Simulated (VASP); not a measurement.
Level of theory: PBE GGA with D3 dispersion (Becke-Johnson damping), VASP's PBE PAW potentials (set 64) (plane waves; VASP). For the first row: Run with 520 eV cut-off, 10×10×7 Γ-centred mesh, first-order Methfessel-Paxton smearing of 0.10 eV, potentials P.

```tsv
system	energy (eV/atom)
P (black)	-5.7421
P atom	-1.8872
```

Atoms are spin-polarised in a large box without symmetry, with the spin fixed by Hund's rule (three unpaired electrons for P); no zero-point energy is added.

The cohesive energy of black phosphorus is the energy of the free atom less that of the crystal per atom: -1.8872 − (-5.7421) = 3.855 eV/atom.
